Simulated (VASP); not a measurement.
Calculation: PBEsol GGA, VASP's PBE PAW potentials (set 64) (plane waves; VASP).

Input for VASP

POSCAR:
```
HgS
1
    0.0000000000     2.9440622676     2.9440622676
    2.9440622676    -0.0000000000     2.9440622676
    2.9440622676     2.9440622676     0.0000000000
Hg S
1 1
Direct
  0.0000000000   0.0000000000   0.0000000000
  0.2500000000   0.2500000000   0.2500000000
```

**INCAR**
```
ISIF  =  3   ! ions, shape and volume
ALGO  =  Normal   ! blocked Davidson
SYSTEM  =  HgS
NSW  =  60   ! most ionic steps
EDIFF  =  1E-6   ! SCF stop (eV)
EDIFFG  =  -0.01   ! ionic stop
SIGMA  =  0.1
IBRION  =  2   ! conjugate gradients
LREAL  =  .FALSE.   ! projection in real space or not
LASPH  =  .TRUE.   ! aspherical one-centre terms
ISMEAR  =  1   ! Methfessel-Paxton
LMAXMIX  =  6   ! l cut-off of mixed one-centre charges
PREC  =  Accurate
ENCUT  =  520
GGA  =  PS   ! PBEsol
LCHARG  =  .FALSE.
NELM  =  100
LWAVE  =  .FALSE.
```

**KPOINTS**
```
Automatic mesh
0
gamma
  10 10 10
```

POTCAR, in this order: Hg S (PBE.64 set). Program: vasp_std.

Output of the run:

OSZICAR:
```
       N       E                     dE             d eps       ncg     rms          rms(c)
DAV:   1     0.113603092389E+03    0.11360E+03   -0.88965E+03  1254   0.125E+03
DAV:   2    -0.770063527463E+00   -0.11437E+03   -0.10842E+03  1377   0.287E+02
DAV:   3    -0.565191502542E+01   -0.48819E+01   -0.48542E+01  1482   0.607E+01
DAV:   4    -0.568952662232E+01   -0.37612E-01   -0.37604E-01  1352   0.558E+00
DAV:   5    -0.569007302039E+01   -0.54640E-03   -0.54639E-03  1477   0.668E-01    0.104E+01
DAV:   6    -0.529261161960E+01    0.39746E+00   -0.86483E-01  1823   0.149E+01    0.789E+00
DAV:   7    -0.528197873131E+01    0.10633E-01   -0.16149E-01  1252   0.344E+00    0.344E+00
DAV:   8    -0.527848749082E+01    0.34912E-02   -0.20197E-02  1342   0.210E+00    0.243E-01
DAV:   9    -0.527809825371E+01    0.38924E-03   -0.23651E-03  1417   0.836E-01    0.655E-02
DAV:  10    -0.527811839624E+01   -0.20143E-04   -0.19633E-04  1322   0.143E-01    0.639E-02
DAV:  11    -0.527812057877E+01   -0.21825E-05   -0.68700E-06  1442   0.221E-02    0.540E-02
DAV:  12    -0.527812675503E+01   -0.61763E-05   -0.15932E-05  1267   0.548E-02    0.244E-02
DAV:  13    -0.527812616582E+01    0.58921E-06   -0.45792E-06  1377   0.163E-02
   1 F= -.52781262E+01 E0= -.52781932E+01  d E =-.527813E+01
```

File OUTCAR:
```
------------------------ aborting loop because EDIFF is reached ----------------------------------------
  FORCE on cell =-STRESS in cart. coord.  units (eV):
  Direction    XX          YY          ZZ          XY          YZ          ZX
  --------------------------------------------------------------------------------------
  Total       -0.0102357     -0.0102357     -0.0102357      0.0000000     -0.0000000     -0.0000000
  in kB       -0.3213349     -0.3213349     -0.3213349      0.0000000     -0.0000000     -0.0000000
  external PRESSURE =      -0.3213349 kB  Pullay stress =       0.0000000 kB
  volume of cell :       51.04
      direct lattice vectors                 reciprocal lattice vectors
     0.000000000  2.944062268  2.944062268    -0.169833364  0.169833364  0.169833364
     2.944062268  0.000000000  2.944062268     0.169833364 -0.169833364  0.169833364
     2.944062268  2.944062268  0.000000000     0.169833364  0.169833364 -0.169833364
  FREE ENERGIE OF THE ION-ELECTRON SYSTEM (eV)
  ---------------------------------------------------
  free  energy   TOTEN  =        -5.2781261658 eV

  energy  without entropy=       -5.2783273023  energy(sigma->0) =       -5.27819321

 reached required accuracy - stopping structural energy minimisation
```
(Selected blocks of OUTCAR.)

### OUTCAR
```
 val. band max:        1.7398420509   @ k =   0.1000   0.0000   0.0000

 cond. band min:       1.8378821023   @ k =   0.0000   0.0000   0.0000


 Fermi energy:         1.8320957424

 k-point     1 :       0.0000    0.0000    0.0000
  band No.  band energies     occupation
      1     -11.3215      2.00000
      2      -5.1725      2.00000
      3      -5.1725      2.00000
      4      -5.1725      2.00000
      5      -4.2888      2.00000
      6      -4.2888      2.00000
      7       1.2634      2.00000
      8       1.8379      0.90224
      9       1.8379      0.90224
     10       1.8379      0.90224
     11       7.7983      0.00000
     12       7.7983      0.00000
     13       7.7983      0.00000

 k-point     2 :       0.1000    0.0000    0.0000
  band No.  band energies     occupation
      1     -11.2729      2.00000
      2      -5.1582      2.00000
      3      -5.1488      2.00000
      4      -5.1488      2.00000
      5      -4.2909      2.00000
      6      -4.2909      2.00000
      7       0.5431      2.00000
      8       1.7398      2.03022
      9       1.7398      2.03022
     10       2.4026     -0.00000
     11       7.4882      0.00000
     12       7.9351      0.00000
     13       7.9351      0.00000

 k-point     3 :       0.2000    0.0000    0.0000
  band No.  band energies     occupation
      1     -11.1432      2.00000
      2      -5.0900      2.00000
      3      -5.0900      2.00000
      4      -5.0849      2.00000
      5      -4.2897      2.00000
      6      -4.2897      2.00000
      7      -0.5403      2.00000
      8       1.4928      2.00002
      9       1.4928      2.00002
     10       2.9749     -0.00000
     11       7.2421      0.00000
     12       8.2369      0.00000
     13       8.2369      0.00000

 k-point     4 :       0.3000    0.0000    0.0000
  band No.  band energies     occupation
      1     -10.9781      2.00000
      2      -5.0266      2.00000
      3      -5.0266      2.00000
...
```

Unless said otherwise, spin-orbit coupling is left out, though it shifts the bands of the heavy elements here.

The compound is HgS in the zinc blende structure, metacinnabar; cinnabar is the stable form. It was relaxed first. The start is the result of an earlier pass.
